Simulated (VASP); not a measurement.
Method: PBE GGA with spin-orbit coupling, VASP's PBE PAW potentials (set 64) (plane waves; VASP).

A VASP calculation is set up with these files.

POSCAR:
```
SnTe
1
    0.0000000000     3.1240100000     3.1240100000
    3.1240100000     0.0000000000     3.1240100000
    3.1240100000     3.1240100000     0.0000000000
Sn Te
1 1
Direct
  0.0000000000   0.0000000000   0.0000000000
  0.5000000000   0.5000000000   0.5000000000
```

File KPOINTS:
```
Automatic
0
G
  6 6 6
0 0 0
```

**INCAR**
```
! general
SYSTEM         =  SnTe
PREC           =  Accurate
ENCUT          =  300   ! plane-wave cut-off (eV)
LREAL          =  F
LASPH          =  T

! electronic loop
EDIFF          =  1E-6   ! SCF stop (eV)
NELM           =  100   ! most electronic steps
ALGO           =  Normal   ! blocked Davidson
LMAXMIX        =  4   ! l cut-off of mixed one-centre charges

! smearing
ISMEAR         =  0   ! Gaussian
SIGMA          =  0.136   ! width (eV)

! functional
GGA            =  PE   ! PBE
GGA_COMPAT     =  F

! spin
MAGMOM         =  6*0.0
LSORBIT        =  T
LNONCOLLINEAR  =  T

! ions
ISIF           =  2   ! forces and stress, cell fixed

! output
LWAVE          =  F
LCHARG         =  F
LORBIT         =  11
```

POTCAR, in this order: Sn_d Te (PBE.64 set). Program: vasp_ncl.

The resulting files:

**OSZICAR**
```
       N       E                     dE             d eps       ncg     rms          rms(c)
DAV:   1     0.137286046849E+03    0.13729E+03   -0.69227E+03   900   0.120E+03
DAV:   2     0.817955020662E+01   -0.12911E+03   -0.12621E+03   948   0.335E+02
DAV:   3    -0.710631007083E+01   -0.15286E+02   -0.14988E+02  1080   0.119E+02
DAV:   4    -0.768438073701E+01   -0.57807E+00   -0.57558E+00  1060   0.252E+01
DAV:   5    -0.770461543636E+01   -0.20235E-01   -0.20232E-01  1248   0.445E+00    0.593E+00
DAV:   6    -0.765927633189E+01    0.45339E-01   -0.89235E-02  1096   0.251E+00    0.379E+00
DAV:   7    -0.765924568634E+01    0.30646E-04   -0.37358E-02  1084   0.105E+00    0.189E+00
DAV:   8    -0.766050479105E+01   -0.12591E-02   -0.20797E-03  1088   0.348E-01    0.396E-01
DAV:   9    -0.766030533894E+01    0.19945E-03   -0.13193E-03  1144   0.338E-01    0.158E-01
DAV:  10    -0.766042111666E+01   -0.11578E-03   -0.21704E-04   924   0.970E-02    0.307E-02
DAV:  11    -0.766042776663E+01   -0.66500E-05   -0.86466E-06  1176   0.299E-02    0.165E-02
DAV:  12    -0.766043253625E+01   -0.47696E-05   -0.70879E-06   800   0.162E-02    0.100E-02
DAV:  13    -0.766043324266E+01   -0.70640E-06   -0.81176E-07   624   0.117E-02
   1 F= -.76604332E+01 E0= -.76600874E+01  d E =-.691748E-03  mag=     0.0000    -0.0000     0.0000
```

**OUTCAR**
```
------------------------ aborting loop because EDIFF is reached ----------------------------------------
  FORCE on cell =-STRESS in cart. coord.  units (eV):
  Direction    XX          YY          ZZ          XY          YZ          ZX
  --------------------------------------------------------------------------------------
  Total        1.3107124      1.3107124      1.3107124     -0.0000000      0.0000000     -0.0000000
  in kB       34.4390182     34.4390182     34.4390182     -0.0000000      0.0000000     -0.0000000
  external PRESSURE =      34.4390182 kB  Pullay stress =       0.0000000 kB
  volume of cell :       60.98
      direct lattice vectors                 reciprocal lattice vectors
     0.000000000  3.124010000  3.124010000    -0.160050704  0.160050704  0.160050704
     3.124010000  0.000000000  3.124010000     0.160050704 -0.160050704  0.160050704
     3.124010000  3.124010000  0.000000000     0.160050704  0.160050704 -0.160050704
 POSITION                                       TOTAL-FORCE (eV/Angst)
 -----------------------------------------------------------------------------------
      0.00000      0.00000      0.00000         0.000000      0.000000      0.000000
      3.12401      3.12401      3.12401        -0.000000     -0.000000     -0.000000
 -----------------------------------------------------------------------------------
    total drift:                               -0.000000      0.000000      0.000000
  FREE ENERGIE OF THE ION-ELECTRON SYSTEM (eV)
  ---------------------------------------------------
  free  energy   TOTEN  =        -7.6604332427 eV

  energy  without entropy=       -7.6597414946  energy(sigma->0) =       -7.66008737

 total charge

# of ion       s       p       d       tot
------------------------------------------
    1        1.359   0.767   9.983  12.109
    2        1.390   1.969   0.033   3.392
--------------------------------------------------
tot          2.749   2.735  10.016  15.501

 magnetization (x)

# of ion       s       p       d       tot
------------------------------------------
    1        0.000   0.000  -0.000   0.000
    2        0.000   0.000   0.000   0.000
--------------------------------------------------
tot          0.000   0.000  -0.000   0.000

 magnetization (y)

# of ion       s       p       d       tot
------------------------------------------
    1        0.000   0.000   0.000   0.000
    2        0.000   0.000   0.000   0.000
--------------------------------------------------
tot          0.000   0.000   0.000   0.000

 magnetization (z)

# of ion       s       p       d       tot
------------------------------------------
    1        0.000   0.000   0.000   0.000
    2        0.000   0.000   0.000   0.000
--------------------------------------------------
tot          0.000   0.000   0.000   0.000

 Ion:    1  E_soc:     -0.0992761

 Ion:    2  E_soc:     -0.1998281
```
(Selected blocks of OUTCAR.)

At this cut-off the stress carries a Pulay error, which pulls relaxed volumes low.

The structure is rock-salt SnTe from a computed database's entry, with the cell scaled. The positive pressure shows mainly that this cell is compressed at this level, not the Pulay error; how the structure stands against other phases isn't given here. The cell was not relaxed at this level. The run is one of a series of settings (GGA_COMPAT = .FALSE., LNONCOLLINEAR = .TRUE., LSORBIT = .TRUE., MAGMOM = 0.0 0.0 0.0 0.0 0.0 0.0, program vasp_ncl against the base run), some of them coarse on purpose.
